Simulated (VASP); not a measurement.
# ScMo (Pm-3m) in VASP: notebook, part 2 of 3

VASP 6.6.1.

**3. Relaxation of cell and atoms, PBEsol**

File INCAR:

```
  ALGO = Normal
  EDIFF = 1E-7
  EDIFFG = -0.03
  ENCUT = 600
  GGA = PS
  IBRION = 2
  ISIF = 3
  ISMEAR = -1
  LASPH = T
  LCHARG = F
  LREAL = F
  LWAVE = F
  NELM = 60
  NSW = 80
  PREC = Accurate
  SIGMA = 0.1
```

File KPOINTS:

```
k-points
0
Gamma
  7 7 7
```

File POSCAR:

```
ScMo
1.0
    3.2702959202      0.0000000000      0.0000000000
    0.0000000000      3.2702959202      0.0000000000
    0.0000000000      0.0000000000      3.2702959202
Sc Mo
1 1
Direct
    0.0000000000      0.0000000000      0.0000000000
    0.5000000000      0.5000000000      0.5000000000
```

Potentials or basis: VASP PAW PBE potentials, release 64 (Sc_sv, Mo_sv).

Run with:

```console
cat potpaw_PBE.64/Sc_sv/POTCAR potpaw_PBE.64/Mo_sv/POTCAR > POTCAR
mpirun -np 1 vasp_std > vasp.out
```

OUTCAR:

```text
EDIFF = 1E-7
   EDIFFG = -0.03
   ENCUT = 600
   GGA = PS
   IBRION = 2
   ISIF = 3
   ISMEAR = -1
   LASPH = T
   LREAL = F
   NELM = 60
   NSW = 80
   PREC = Accurate

 ion  position               nearest neighbor table
   1  0.000  0.000  0.000-   2 2.83   2 2.83   2 2.83   2 2.83   2 2.83   2 2.83   2 2.83   2 2.83

   2  0.500  0.500  0.500-   1 2.83   1 2.83   1 2.83   1 2.83   1 2.83   1 2.83   1 2.83   1 2.83

  LATTYP: Found a simple cubic cell.
 ALAT       =     3.2702959202

  Lattice vectors:

 A1 = (   3.2702959202,   0.0000000000,   0.0000000000)
 A2 = (   0.0000000000,   3.2702959202,   0.0000000000)
 A3 = (   0.0000000000,   0.0000000000,   3.2702959202)

Analysis of symmetry for initial positions (statically):
=====================================================================
 Subroutine PRICEL returns:
 Original cell was already a primitive cell.

 Routine SETGRP: Setting up the symmetry group for a
 simple cubic supercell.

 Subroutine GETGRP returns: Found 48 space group operations
 (whereof 48 operations were pure point group operations)
 out of a pool of 48 trial point group operations.

The static configuration has the point symmetry O_h .

Analysis of symmetry for dynamics (positions and initial velocities):
=====================================================================
 Subroutine PRICEL returns:
 Original cell was already a primitive cell.

 Routine SETGRP: Setting up the symmetry group for a
 simple cubic supercell.

 Subroutine GETGRP returns: Found 48 space group operations
 (whereof 48 operations were pure point group operations)
 out of a pool of 48 trial point group operations.

The dynamic configuration has the point symmetry O_h .

 Subroutine INISYM returns: Found 48 space group operations
 (whereof 48 operations are pure point group operations),
 and found     1 'primitive' translations

----------------------------------------------------------------------------------------

                                     Primitive cell

  volume of cell :      34.9753

  direct lattice vectors                    reciprocal lattice vectors
     3.270295920  0.000000000  0.000000000     0.305782726  0.000000000  0.000000000
     0.000000000  3.270295920  0.000000000     0.000000000  0.305782726  0.000000000
     0.000000000  0.000000000  3.270295920     0.000000000  0.000000000  0.305782726

  length of vectors
     3.270295920  3.270295920  3.270295920     0.305782726  0.305782726  0.305782726

  position of ions in fractional coordinates (direct lattice)
     0.000000000  0.000000000  0.000000000
     0.500000000  0.500000000  0.500000000

  ion indices of the primitive-cell ions
   primitive index   ion index
                 1           1
                 2           2

----------------------------------------------------------------------------------------

 KPOINTS: k-points

Automatic generation of k-mesh.
 Grid dimensions read from file:
 generate k-points for:    7    7    7

 Generating k-lattice:

  Cartesian coordinates                     Fractional coordinates (reciprocal lattice)
     0.043683247  0.000000000  0.000000000     0.142857143  0.000000000  0.000000000
     0.000000000  0.043683247  0.000000000     0.000000000  0.142857143  0.000000000
     0.000000000  0.000000000  0.043683247     0.000000000  0.000000000  0.142857143

  Length of vectors
     0.043683247  0.043683247  0.043683247

  Shift w.r.t. Gamma in fractional coordinates (k-lattice)
     0.000000000  0.000000000  0.000000000

 Subroutine IBZKPT returns following result:
 ===========================================

 Found     20 irreducible k-points:

 Following reciprocal coordinates:
            Coordinates               Weight
  0.000000  0.000000  0.000000      1.000000
  0.142857  0.000000  0.000000      6.000000
  0.285714  0.000000  0.000000      6.000000
  0.428571  0.000000  0.000000      6.000000
  0.142857  0.142857  0.000000     12.000000
  0.285714  0.142857  0.000000     24.000000
[... 12 lines left out ...]
  0.428571  0.428571  0.285714     24.000000
  0.428571  0.428571  0.428571      8.000000
   k-points           NKPTS =     20   k-points in BZ     NKDIM =     20   number of bands    NBANDS=     16
   number of dos      NEDOS =    301   number of ions     NIONS =      2
   total plane-waves  NPLWV =  21952
   dimension x,y,z NGX =    28 NGY =   28 NGZ =   28
   dimension x,y,z NGXF=    56 NGYF=   56 NGZF=   56
   ions per type =               1   1
   NGX,Y,Z   is equivalent  to a cutoff of  14.23, 14.23, 14.23 a.u.
   NGXF,Y,Z  is equivalent  to a cutoff of  28.47, 28.47, 28.47 a.u.
 SYSTEM =  unknown system
   PREC   = accura    normal or accurate (medium, high low for compatibility)
   ISTART =      0    job   : 0-new  1-cont  2-samecut
   ICHARG =      2    charge: 1-file 2-atom 10-const
   ISPIN  =      1    spin polarized calculation?
   LNONCOLLINEAR =      F non collinear calculations
   LSORBIT =      F    spin-orbit coupling
   LASPH  =      T    aspherical Exc in radial PAW
   ENCUT  =  600.0 eV  44.10 Ry    6.64 a.u.   6.53  6.53  6.53*2*pi/ulx,y,z
   NELM   =     60;   NELMIN=  2; NELMDL= -5     # of ELM steps
   EDIFF  = 0.1E-06   stopping-criterion for ELM
   LREAL  =      F    real-space projection
   EDIFFG = -.3E-01   stopping-criterion for IOM
   NSW    =     80    number of steps for IOM
   IBRION =      2    ionic relax: 0-MD 1-quasi-New 2-CG
   NFREE  =      1    steps in history (QN), initial steepest desc. (CG)
   ISIF   =      3    stress and relaxation
   ISYM   =      2    0-nonsym 1-usesym 2-fastsym
   POTIM  = 0.5000    time-step for ionic-motion
   TEBEG  =    0.0;   TEEND  =   0.0 temperature during run
   PSTRESS=    0.0 pullay stress
   NELECT =      25.0000    total number of electrons
   NUPDOWN=      -1.0000    fix difference up-down
   EMIN   =  10.00;   EMAX   =-10.00  energy-range for DOS
   EFERMI =   0.00;   METHOD = LEGACY
   ISMEAR =    -1;   SIGMA  =   0.10  broadening in eV -4-tet -1-fermi 0-gaus
   EFERMI_NEDOS =   21; number of points for ismear=-14 and -15
   IALGO  =     38    algorithm
   IMIX   =      4    mixing-type and parameters
     AMIX     =   0.40;   BMIX     =  1.00
     AMIX_MAG =   1.60;   BMIX_MAG =  1.00
  volume/ion in A,a.u.               =      17.49       118.01
  Fermi-wavevector in a.u.,A,eV,Ry     =   1.463753  2.766092 29.151471  2.142573
  Thomas-Fermi vector in A             =   2.579810
   LORBIT       =      0    0 simple, 1 ext, 2 COOP (PROOUT), +10 PAW based schemes
   GGA     = PS    functional components
   LHFCALC =     F    Hartree Fock is set to
   AEXX    =    0.0000 exact exchange contribution
   IVDW    =     0    specifies the selected vdW correction
   LEPSILON=     F    determine dielectric tensor
   LRPA    =     F    only Hartree local field effects (RPA)
 conjugate gradient relaxation of ions
 non-spin polarized calculation
  energy-cutoff  :      600.00
  volume of cell :       34.98
 maximum number of plane-waves:      1189
 NGX is ok and might be reduce to    28
   NGX = 13   NGY = 13   NGZ = 13

--------------------------------------- Ionic step        1  -------------------------------------------

 number of electron      25.0000001 magnetization

 Free energy of the ion-electron system (eV)
  ---------------------------------------------------
  ext. energy  EPLUGINS =         0.00000000
  ---------------------------------------------------
  free energy    TOTEN  =       -17.68290467 eV

  energy without entropy =      -17.58263500  energy(sigma->0) =      -17.63276984

------------------------ aborting loop because EDIFF is reached ----------------------------------------

  FORCE on cell =-STRESS in cart. coord.  units (eV):
  Direction    XX          YY          ZZ          XY          YZ          ZX
  --------------------------------------------------------------------------------------
  -------------------------------------------------------------------------------------
  Total        0.0657012      0.0657012      0.0657012     -0.0000000     -0.0000000     -0.0000000
  in kB        3.0096982      3.0096982      3.0096982     -0.0000000     -0.0000000     -0.0000000
  external PRESSURE =       3.0096982 kB  Pullay stress =       0.0000000 kB
[... 57 lines left out ...]
  energy  without entropy=      -17.5818999390  energy(sigma->0) =      -17.63239995

--------------------------------------- Ionic step        3  -------------------------------------------

 number of electron      25.0000001 magnetization

 Free energy of the ion-electron system (eV)
  ---------------------------------------------------
  ext. energy  EPLUGINS =         0.00000000
  ---------------------------------------------------
  free energy    TOTEN  =       -17.68298118 eV

  energy without entropy =      -17.58236008  energy(sigma->0) =      -17.63267063

 E-fermi :   7.8020     XC(G=0): -12.1664

 val. band max:        7.7906774646   @ k =   0.4286   0.1429   0.0000
 cond. band min:       7.8546345458   @ k =   0.2857   0.1429   0.0000
 fundamental gap:      0.0639570812
 Fermi energy:         7.8020016709

 k-point     1 :       0.0000    0.0000    0.0000
  band No.  band energies     occupation
      1     -52.2320      2.00000
      2     -40.1604      2.00000
      3     -26.3076      2.00000
      4     -26.3076      2.00000
      5     -26.3076      2.00000
      6     -18.8327      2.00000
[... 8 lines left out ...]
     15      11.4228      0.00000
     16      11.4228      0.00000
[... 388 lines left out ...]
  FREE ENERGIE OF THE ION-ELECTRON SYSTEM (eV)
  ---------------------------------------------------
  free  energy   TOTEN  =       -17.6829811791 eV

  energy  without entropy=      -17.5823600840  energy(sigma->0) =      -17.63267063

 reached required accuracy - stopping structural energy minimisation
```

OSZICAR:

```text
N       E                     dE             d eps       ncg     rms          rms(c)
DAV:   1     0.307466696172E+03    0.30747E+03   -0.14464E+04   648   0.188E+03
DAV:   2    -0.195908659934E+01   -0.30943E+03   -0.30714E+03   688   0.562E+02
DAV:   3    -0.184865640996E+02   -0.16527E+02   -0.15959E+02   976   0.131E+02
[... 24 lines left out ...]
DAV:   3    -0.176830235960E+02    0.35183E-03   -0.34056E-03   848   0.493E-01    0.533E-02
DAV:   4    -0.176829735628E+02    0.50033E-04   -0.37010E-04   704   0.160E-01    0.419E-02
DAV:   5    -0.176829808442E+02   -0.72815E-05   -0.17454E-05   928   0.470E-02    0.777E-03
DAV:   6    -0.176829811482E+02   -0.30396E-06   -0.24392E-06   784   0.122E-02    0.162E-03
DAV:   7    -0.176829811791E+02   -0.30940E-07   -0.86906E-08   352   0.407E-03
   3 F= -.17682981E+02 E0= -.17632671E+02  d E =-.765117E-04
```

CONTCAR:

```text
ScMo
   1.00000000000000
     3.2728264794552571   -0.0000000000000000   -0.0000000000000000
    -0.0000000000000000    3.2728264794552571    0.0000000000000000
    -0.0000000000000000   -0.0000000000000000    3.2728264794552571
  Sc              Mo
     1     1
Direct
     0.0000000000000000    0.0000000000000000    0.0000000000000000
     0.5000000000000000    0.5000000000000000    0.5000000000000000

  0.00000000E+00  0.00000000E+00  0.00000000E+00
  0.00000000E+00  0.00000000E+00  0.00000000E+00
```

It took 38 s on 1 thread of Intel Xeon Platinum 8259CL at 2.50GHz (Skylake/Cascade Lake), shared host; peak memory 0.17 GiB.

What came out:

- Free energy: -17.6830 eV
- Relaxed volume: 17.53 Å³/atom
- Relaxed cell: a = 3.273 Å, b = 3.273 Å, c = 3.273 Å, α = 90.00°, β = 90.00°, γ = 90.00°
- Space group after relaxing (to 0.05 Å): Pm-3m (No. 221)
- Energy gained by relaxing: 0.0 meV/atom
- Ionic steps: 3
- Pressure after relaxing: 0.0 GPa

Final structure:
```xyz
2
Lattice="3.2728 0.0000 0.0000 0.0000 3.2728 0.0000 0.0000 0.0000 3.2728" Properties=species:S:1:pos:R:3 pbc="T T T"
Sc    0.0000    0.0000    0.0000
Mo    1.6364    1.6364    1.6364
```

Levels at points of the mesh, in eV from the Fermi level:
```
           k point  band 8  band 9  band 10  band 11  band 12  band 13  band 14  band 15  band 16
(0.00, 0.00, 0.00)  -26.63   -5.79    -3.09    -3.09     0.62     0.62     0.62     3.62     3.62
```

Caveat: the PAW data sets were made with another functional, which shifts forces and pressure a little.

(Part 2 of 3 ends here.)
